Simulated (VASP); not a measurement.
A convergence study with VASP on CoAl (CsCl type): one setting is varied, all else stays as given below, so the limit is that of these other settings.

```yaml
crystal:
  lattice:
    - [2.86000, 0.00000, 0.00000]
    - [0.00000, 2.86000, 0.00000]
    - [0.00000, 0.00000, 2.86000]
  atoms:
    - { symbol: Al, position: [0.50000, 0.50000, 0.50000] }
    - { symbol: Co, position: [0.00000, 0.00000, 0.00000] }
```

These are PBE GGA, VASP's PBE PAW potentials (set 64) (plane waves; VASP) values and carry that method's errors. The tightest run used: 550 eV cut-off, 18×18×18 Monkhorst-Pack mesh, first-order Methfessel-Paxton smearing of 0.10 eV, potentials Al Co.

The reference is 18×18×18 mesh, which took about 20 core-seconds. Costs are core time on shared hosts, one run each; read them as rough ratios.

Task: Of the settings 1×1×1 mesh; 2×2×2 mesh; 3×3×3 mesh; 4×4×4 mesh; 5×5×5 mesh; 6×6×6 mesh; 7×7×7 mesh; 8×8×8 mesh; 9×9×9 mesh; 10×10×10 mesh; 11×11×11 mesh; 12×12×12 mesh; 13×13×13 mesh; 14×14×14 mesh; 15×15×15 mesh; 16×16×16 mesh; 17×17×17 mesh; 18×18×18 mesh, which is the lowest that keeps the difference from the reference in E (eV/atom) within 0.005 from there on, and what does it cost?

Result: 6×6×6 mesh; its cost over the reference is about 1/6.
```
setting        difference in E (eV/atom)  cost over the reference
-------------  -------------------------  -----------------------
1×1×1 mesh                        0.4600               about 1/10
2×2×2 mesh                        0.4145               about 1/10
3×3×3 mesh                        0.0807                about 1/9
4×4×4 mesh                        0.0356                about 1/9
5×5×5 mesh                        0.0052                about 1/7
6×6×6 mesh                        0.0045                about 1/6
7×7×7 mesh                        0.0023                about 1/5
8×8×8 mesh                        0.0007                about 1/5
9×9×9 mesh                        0.0022                about 1/3
10×10×10 mesh                     0.0002                about 1/3
11×11×11 mesh                     0.0015                about 1/2
12×12×12 mesh                     0.0008                about 1/2
13×13×13 mesh                     0.0000     within a factor of 2
14×14×14 mesh                     0.0000     within a factor of 2
15×15×15 mesh                     0.0001     within a factor of 2
16×16×16 mesh                     0.0000     within a factor of 2
17×17×17 mesh                     0.0004     within a factor of 2
18×18×18 mesh                     0.0000                reference
```

Left out are rungs that failed or repeat a setting and relaxations that didn't move; long series are thinned to 24 rows.

The compound is CoAl in the CsCl type structure. The cell was not relaxed at this level. The run is not spin-polarised, so no magnetic state was tried.
